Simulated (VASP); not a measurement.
These are PBEsol GGA, VASP's PBE PAW potentials (set 64) (plane waves; VASP) values and carry that method's errors.

VASP input:

KPOINTS:
```
Automatic mesh
0
Gamma
8 8 6
0 0 0
```

POSCAR:
```
PtTe2
1.0
  2.0234584322  -3.5047324297   0.0000000000
  2.0234584322   3.5047324297   0.0000000000
  0.0000000000   0.0000000000   5.1151905067
Te Pt
2 1
Cartesian
  2.0234584322   1.1682464797   1.3444463791
  2.0234584322  -1.1682464797   3.7707441276
  0.0000000000   0.0000000000   0.0000000000
```

INCAR:
```
SYSTEM = PtTe2
PREC = Accurate
ENCUT = 480
EDIFF = 1E-7
NELM = 100
ALGO = Normal
LREAL = .FALSE.
LASPH = .TRUE.
ISMEAR = 1
SIGMA = 0.1
GGA = PS
LMAXMIX = 6
LWAVE = .FALSE.
LCHARG = .FALSE.
ISIF = 3
IBRION = 2
NSW = 40
EDIFFG = -0.01
PSTRESS = 100
```

POTCAR, in this order: Te Pt (PBE.64 set). Program: vasp_std.

The run wrote:

OSZICAR:
```
...
DAV:   3    -0.152653966914E+02    0.30551E+00   -0.10028E+00  1563   0.963E+00    0.569E+00
DAV:   4    -0.151735056460E+02    0.91891E-01   -0.14877E-01  1668   0.231E+00    0.342E+00
DAV:   5    -0.151351209396E+02    0.38385E-01   -0.12703E-01  1661   0.207E+00    0.191E+00
DAV:   6    -0.151346114025E+02    0.50954E-03   -0.15457E-02  1570   0.119E+00    0.110E+00
DAV:   7    -0.151344348474E+02    0.17656E-03   -0.13875E-03  1731   0.359E-01    0.554E-01
DAV:   8    -0.151342036115E+02    0.23124E-03   -0.50508E-04  1549   0.118E-01    0.282E-01
DAV:   9    -0.151342023719E+02    0.12396E-05   -0.10381E-05  1906   0.216E-02    0.207E-01
DAV:  10    -0.151341950280E+02    0.73439E-05   -0.12669E-05  1598   0.292E-02    0.131E-01
DAV:  11    -0.151341947384E+02    0.28966E-06   -0.45359E-06  1794   0.157E-02    0.381E-02
DAV:  12    -0.151341948286E+02   -0.90265E-07   -0.13169E-07   982   0.289E-03
   3 F= -.10920735E+02 E0= -.10920635E+02  d E =-.178559E+00
       N       E                     dE             d eps       ncg     rms          rms(c)
DAV:   1    -0.151232807795E+02    0.10914E-01   -0.25300E-02  1591   0.145E+00    0.251E-01
DAV:   2    -0.151221358259E+02    0.11450E-02   -0.76066E-03  1549   0.894E-01    0.158E-01
DAV:   3    -0.151219006740E+02    0.23515E-03   -0.69877E-04  1570   0.277E-01    0.628E-02
DAV:   4    -0.151218620581E+02    0.38616E-04   -0.13227E-04  1584   0.635E-02    0.223E-02
DAV:   5    -0.151218539638E+02    0.80943E-05   -0.31625E-05  1710   0.450E-02    0.292E-02
DAV:   6    -0.151218551669E+02   -0.12031E-05   -0.44358E-06  1606   0.182E-02    0.140E-02
DAV:   7    -0.151218546183E+02    0.54866E-06   -0.15795E-06  1570   0.124E-02    0.841E-03
DAV:   8    -0.151218545886E+02    0.29691E-07   -0.13325E-07   841   0.255E-03
   4 F= -.10921200E+02 E0= -.10921082E+02  d E =-.179024E+00
       N       E                     dE             d eps       ncg     rms          rms(c)
DAV:   1    -0.151575487813E+02   -0.35694E-01   -0.30132E+00  1521   0.124E+01    0.169E+00
DAV:   2    -0.151231389171E+02    0.34410E-01   -0.29032E-01  1577   0.526E+00    0.917E-01
DAV:   3    -0.151160472206E+02    0.70917E-02   -0.19773E-02  1731   0.148E+00    0.274E-01
DAV:   4    -0.151142818271E+02    0.17654E-02   -0.93323E-03  1626   0.556E-01    0.276E-01
DAV:   5    -0.151142118662E+02    0.69961E-04   -0.57362E-04  1871   0.207E-01    0.316E-01
DAV:   6    -0.151142232294E+02   -0.11363E-04   -0.25167E-05  1683   0.421E-02    0.223E-01
DAV:   7    -0.151141960764E+02    0.27153E-04   -0.81100E-05  1584   0.722E-02    0.233E-02
DAV:   8    -0.151141960502E+02    0.26235E-07   -0.72476E-06  1815   0.181E-02    0.150E-02
DAV:   9    -0.151141959994E+02    0.50854E-07   -0.21614E-07  1282   0.424E-03
   5 F= -.10974746E+02 E0= -.10974813E+02  d E =-.535452E-01
       N       E                     dE             d eps       ncg     rms          rms(c)
DAV:   1    -0.151269034928E+02   -0.12707E-01   -0.39814E+00  1535   0.144E+01    0.204E+00
DAV:   2    -0.150790715537E+02    0.47832E-01   -0.39585E-01  1570   0.606E+00    0.102E+00
DAV:   3    -0.150700640322E+02    0.90075E-02   -0.26066E-02  1766   0.168E+00    0.320E-01
DAV:   4    -0.150677286969E+02    0.23353E-02   -0.11352E-02  1647   0.618E-01    0.287E-01
DAV:   5    -0.150676354349E+02    0.93262E-04   -0.77882E-04  1850   0.240E-01    0.340E-01
DAV:   6    -0.150676496624E+02   -0.14227E-04   -0.35205E-05  1696   0.500E-02    0.235E-01
DAV:   7    -0.150676276764E+02    0.21986E-04   -0.75248E-05  1605   0.689E-02    0.301E-02
DAV:   8    -0.150676273529E+02    0.32349E-06   -0.73880E-06  1836   0.179E-02    0.151E-02
DAV:   9    -0.150676272537E+02    0.99214E-07   -0.21339E-07  1233   0.413E-03
   6 F= -.10999058E+02 E0= -.10998860E+02  d E =-.778575E-01
       N       E                     dE             d eps       ncg     rms          rms(c)
DAV:   1    -0.150619592439E+02    0.56681E-02   -0.30255E-02  1549   0.126E+00    0.179E-01
DAV:   2    -0.150616048871E+02    0.35436E-03   -0.29852E-03  1591   0.532E-01    0.893E-02
DAV:   3    -0.150615352783E+02    0.69609E-04   -0.20383E-04  1759   0.145E-01    0.301E-02
DAV:   4    -0.150615170563E+02    0.18222E-04   -0.79825E-05  1640   0.520E-02    0.224E-02
DAV:   5    -0.150615162650E+02    0.79127E-06   -0.72516E-06  1871   0.227E-02    0.284E-02
DAV:   6    -0.150615163667E+02   -0.10170E-06   -0.34011E-07  1537   0.510E-03    0.189E-02
DAV:   7    -0.150615161353E+02    0.23136E-06   -0.40785E-07  1263   0.512E-03    0.281E-03
DAV:   8    -0.150615161177E+02    0.17606E-07   -0.61164E-08   778   0.168E-03
   7 F= -.10999195E+02 E0= -.10999050E+02  d E =-.779948E-01
       N       E                     dE             d eps       ncg     rms          rms(c)
DAV:   1    -0.151081115033E+02   -0.46595E-01   -0.28342E-01  1654   0.453E+00    0.749E-01
DAV:   2    -0.150989610873E+02    0.91504E-02   -0.53954E-02  1605   0.231E+00    0.388E-01
DAV:   3    -0.150971561239E+02    0.18050E-02   -0.52787E-03  1654   0.729E-01    0.207E-01
DAV:   4    -0.150967882898E+02    0.36783E-03   -0.93212E-04  1696   0.176E-01    0.801E-02
DAV:   5    -0.150966986887E+02    0.89601E-04   -0.25225E-04  1703   0.121E-01    0.760E-02
DAV:   6    -0.150967001858E+02   -0.14971E-05   -0.42045E-05  1598   0.521E-02    0.371E-02
DAV:   7    -0.150966978494E+02    0.23364E-05   -0.97423E-06  1535   0.302E-02    0.206E-02
DAV:   8    -0.150966980425E+02   -0.19313E-06   -0.78431E-07  1738   0.633E-03    0.369E-03
DAV:   9    -0.150966980871E+02   -0.44599E-07   -0.51181E-08   771   0.212E-03
   8 F= -.10998625E+02 E0= -.10998480E+02  d E =0.570021E-03
       N       E                     dE             d eps       ncg     rms          rms(c)
DAV:   1    -0.150805922236E+02    0.16106E-01   -0.98903E-02  1647   0.268E+00    0.447E-01
DAV:   2    -0.150774071159E+02    0.31851E-02   -0.18749E-02  1605   0.135E+00    0.221E-01
DAV:   3    -0.150767952159E+02    0.61190E-03   -0.17914E-03  1668   0.427E-01    0.115E-01
DAV:   4    -0.150766720455E+02    0.12317E-03   -0.32493E-04  1682   0.104E-01    0.432E-02
DAV:   5    -0.150766456862E+02    0.26359E-04   -0.81627E-05  1724   0.699E-02    0.432E-02
DAV:   6    -0.150766473993E+02   -0.17131E-05   -0.13828E-05  1563   0.290E-02    0.210E-02
DAV:   7    -0.150766465463E+02    0.85297E-06   -0.31911E-06  1570   0.172E-02    0.118E-02
DAV:   8    -0.150766465247E+02    0.21564E-07   -0.22799E-07  1087   0.364E-03
   9 F= -.10999729E+02 E0= -.10999582E+02  d E =-.533970E-03
       N       E                     dE             d eps       ncg     rms          rms(c)
DAV:   1    -0.150744226571E+02    0.22239E-02   -0.62877E-02  1528   0.183E+00    0.195E-01
DAV:   2    -0.150734592211E+02    0.96344E-03   -0.40227E-03  1745   0.580E-01    0.132E-01
DAV:   3    -0.150732908539E+02    0.16837E-03   -0.48429E-04  1654   0.206E-01    0.508E-02
DAV:   4    -0.150732310175E+02    0.59836E-04   -0.17695E-04  1815   0.922E-02    0.304E-02
DAV:   5    -0.150732297767E+02    0.12407E-05   -0.13158E-05  1752   0.297E-02    0.243E-02
DAV:   6    -0.150732294573E+02    0.31948E-06   -0.13726E-06  1598   0.823E-03    0.924E-03
DAV:   7    -0.150732294713E+02   -0.14004E-07   -0.39211E-07  1647   0.452E-03
  10 F= -.11000249E+02 E0= -.11000120E+02  d E =-.519628E-03
       N       E                     dE             d eps       ncg     rms          rms(c)
DAV:   1    -0.150723542305E+02    0.87523E-03   -0.37844E-03  1535   0.450E-01    0.480E-02
DAV:   2    -0.150722954489E+02    0.58782E-04   -0.24750E-04  1752   0.144E-01    0.334E-02
DAV:   3    -0.150722853105E+02    0.10138E-04   -0.29387E-05  1640   0.507E-02    0.126E-02
DAV:   4    -0.150722818816E+02    0.34289E-05   -0.10834E-05  1822   0.227E-02    0.761E-03
DAV:   5    -0.150722818398E+02    0.41873E-07   -0.80568E-07  1731   0.738E-03
  11 F= -.11000272E+02 E0= -.11000148E+02  d E =-.542809E-03
```

### OUTCAR
```
------------------------ aborting loop because EDIFF is reached ----------------------------------------
  FORCE on cell =-STRESS in cart. coord.  units (eV):
  Direction    XX          YY          ZZ          XY          YZ          ZX
  --------------------------------------------------------------------------------------
  Total        4.0753050      4.0753035      4.0582810      0.0000000      0.0000000      0.0000000
  in kB      100.0809228    100.0808867     99.6628495      0.0000000      0.0000000      0.0000000
  external PRESSURE =      -0.0584470 kB  Pullay stress =     100.0000000 kB
  volume of cell :       65.24
      direct lattice vectors                 reciprocal lattice vectors
     1.982603805 -3.433969902 -0.000000000     0.252193605 -0.145604072 -0.000000000
     1.982603805  3.433969902 -0.000000000     0.252193605  0.145604072  0.000000000
    -0.000000000 -0.000000000  4.791339890     0.000000000 -0.000000000  0.208709886
  FREE ENERGIE OF THE ION-ELECTRON SYSTEM (eV)
  ---------------------------------------------------
  free  energy   TOTEN  =       -15.0722818398 eV

  energy  without entropy=      -15.0719091404  energy(sigma->0) =      -15.07215761
  enthalpy is  TOTEN    =       -11.0002720548 eV   P V=        4.0720097850

 reached required accuracy - stopping structural energy minimisation
```
(Selected blocks of OUTCAR.)

### CONTCAR
```
PtTe2
   1.00000000000000
     1.9826038045195553   -3.4339699020100407   -0.0000000000000000
     1.9826038045195553    3.4339699020100407   -0.0000000000000000
    -0.0000000000000000   -0.0000000000000000    4.7913398897906472
  Te              Pt
     2     1
Direct
     0.3333330000000032    0.6666669999999968    0.2775190395710215
     0.6666669999999968    0.3333330000000032    0.7224809604289785
     0.0000000000000000    1.0000000000000000    1.0000000000000000
```

File OUTCAR:
```
 val. band max:       10.2404143369   @ k =  -0.0000   0.3750   0.1667

 cond. band min:      10.2746210949   @ k =   0.3750  -0.0000   0.5000


 Fermi energy:        10.2616661620

 k-point     1 :       0.0000    0.0000    0.0000
  band No.  band energies     occupation
      1      -4.7056      2.00000
      2      -0.0610      2.00000
      3       2.8771      2.00000
      4       4.0871      2.00000
      5       4.0871      2.00000
      6       6.2498      2.00000
      7       6.2498      2.00000
      8       7.4459      2.00000
      9       9.7655      2.00000
     10       9.7655      2.00000
     11      10.8068     -0.00000
     12      10.8068     -0.00000
     13      11.8520     -0.00000
     14      12.8467      0.00000
     15      14.9744      0.00000

 k-point     2 :       0.1250   -0.0000    0.0000
  band No.  band energies     occupation
      1      -4.5201      2.00000
      2      -0.2494      2.00000
      3       3.0904      2.00000
      4       4.1869      2.00000
      5       4.3112      2.00000
      6       6.0907      2.00000
      7       6.1668      2.00000
      8       7.1705      2.00000
      9       8.5517      2.00000
     10       9.0048      2.00000
     11      10.1405      2.07086
     12      11.5820     -0.00000
     13      12.7827      0.00000
     14      13.3860      0.00000
     15      15.2892      0.00000

 k-point     3 :       0.2500   -0.0000    0.0000
  band No.  band energies     occupation
      1      -3.9863      2.00000
      2      -0.7097      2.00000
      3       3.6904      2.00000
      4       4.4579      2.00000
      5       4.5710      2.00000
      6       5.4695      2.00000
      7       5.9997      2.00000
      8       6.5676      2.00000
      9       7.7631      2.00000
     10       7.9887      2.00000
     11       9.0473      2.00000
     12      12.1733     -0.00000
     13      12.5793      0.00000
     14      14.2136      0.00000
     15      15.6430      0.00000
...
```

Energy and stress use the plane-wave basis of the starting cell. Unless said otherwise, spin-orbit coupling is left out, though it shifts the bands of the heavy elements here.

The compound is PtTe2 in the 1T layered structure. This run relaxes it under an external pressure of 10 GPa. Symmetry was kept, so distortions that lower it aren't found.
